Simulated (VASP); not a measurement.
Computed with PBE GGA, VASP's PBE PAW potentials (set 64) (plane waves; VASP).

VASP ran on this input.

### INCAR
```
SYSTEM = GaSe
PREC = Accurate
ENCUT = 400
EDIFF = 1E-6
NELM = 100
ALGO = Normal
LREAL = .FALSE.
LASPH = .TRUE.
ISMEAR = 0
SIGMA = 0.05
GGA = PE
LMAXMIX = 4
LWAVE = .FALSE.
LCHARG = .FALSE.
ISIF = 2
```

### POSCAR
```
GaSe
1.0
  1.8870900000   1.0895120000   8.7047000000
 -1.8870900000   1.0895120000   8.7047000000
  0.0000000000  -2.1790240000   8.7047000000
Ga Se
2 2
Direct
  0.9531900000   0.9531900000   0.9531900000
  0.0464630000   0.0464630000   0.0464630000
  0.2423330000   0.2423330000   0.2423330000
  0.4240270000   0.4240270000   0.4240270000
```

**KPOINTS**
```
Automatic mesh
0
Gamma
5 5 5
0 0 0
```

POTCAR, in this order: Ga_d Se (PBE.64 set). Program: vasp_std.

Problem. Estimate the energy per atom (σ→0), pressure.

Solution. 
| Quantity | Result |
|---|---|
| energy per atom (σ→0) | -3.780 eV/atom |
| pressure | 1.96 GPa |

**OSZICAR**
```
...
DAV:   8    -0.151173013540E+02   -0.21149E-02   -0.34740E-02  1049   0.227E+00    0.280E-01
DAV:   9    -0.151183164534E+02   -0.10151E-02   -0.50592E-03  1063   0.902E-01    0.988E-02
DAV:  10    -0.151183436889E+02   -0.27236E-04   -0.73585E-04  1113   0.268E-01    0.375E-02
DAV:  11    -0.151184547732E+02   -0.11108E-03   -0.17935E-04  1000   0.179E-01    0.176E-02
DAV:  12    -0.151184737502E+02   -0.18977E-04   -0.33868E-05  1042   0.191E-01    0.139E-02
DAV:  13    -0.151184770899E+02   -0.33397E-05   -0.77303E-06  1049   0.698E-02    0.612E-03
DAV:  14    -0.151184778418E+02   -0.75184E-06   -0.41632E-06  1011   0.238E-02
   1 F= -.15118478E+02 E0= -.15118478E+02  d E =-.137676E-15
```

The structure comes from a computed database's GaSe entry (R3m); how it stands against other phases isn't given here. The cell was not relaxed at this level.
